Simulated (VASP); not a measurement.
Data:

```
VSi2
1.0
    4.52191     0.00000     0.00000
   -2.26095     3.91608     0.00000
    0.00000     0.00000     6.30898
V Si
3 6
Direct
  0.50000   0.00000   0.00000
  0.50000   0.50000   0.33333
  0.00000   0.50000   0.66667
  0.16298   0.32596   0.00000
  0.83702   0.16298   0.33333
  0.67404   0.83702   0.66667
  0.83702   0.67404   0.00000
  0.16298   0.83702   0.33333
  0.32596   0.16298   0.66667
```

All values below come from PBEsol GGA, VASP's PBE PAW potentials (set 64) (plane waves; VASP). Settings: 400 eV cut-off, 9×9×6 Γ-centred mesh, tetrahedra with Blöchl corrections, potentials V_sv Si.

Tabulate the total density of states (states/eV per cell) against energy (eV; zero at the valence-band maximum or, without a gap, the Fermi level).

(E (eV), DOS (states/eV)): (-9.95, 1.34); (-9.75, 1.78); (-9.45, 1.52); (-9.25, 1.85); (-9.05, 1.91); (-8.85, 2.61); (-8.55, 1.48); (-8.35, 1.22); (-8.15, 1.31); (-7.95, 1.72); (-7.65, 2.35); (-7.45, 1.95); (-7.25, 2.15); (-6.95, 2.85); (-6.75, 2.47); (-6.55, 1.98); (-6.35, 1.61); (-6.05, 1.61); (-5.85, 2.24); (-5.65, 3.46); (-5.45, 3.16); (-5.15, 4.06); (-4.95, 3.65); (-4.75, 2.18); (-4.45, 3.22); (-4.25, 3.98); (-4.05, 2.82); (-3.85, 1.99); (-3.55, 3.28); (-3.35, 3.15); (-3.15, 3.46); (-2.95, 5.98); (-2.65, 5.48); (-2.45, 6.16); (-2.25, 7.65); (-2.05, 8.23); (-1.75, 11.5); (-1.55, 8.62); (-1.35, 5.16); (-1.05, 4.71); (-0.85, 4.65); (-0.65, 2.85); (-0.45, 2.69); (-0.15, 2.79); (0.05, 6.51); (0.25, 3.27); (0.45, 3.37); (0.75, 0.90); (0.95, 0.00); (1.15, 0.57); (1.45, 7.02)The table stops here because the run held only 37 bands: higher up, states are missing, and the last values may already be too low.
Within 2 eV below the Fermi level the largest weight inside VASP's projection spheres is V d, then Si p.

The structure was generated: VSi2 was put into the CrSi2 type (P6_222), which need not be its known phase. It was relaxed first. The run is not spin-polarised, so no magnetic state was tried. The electron count is odd and the run is not spin-polarised, which forces a metal.
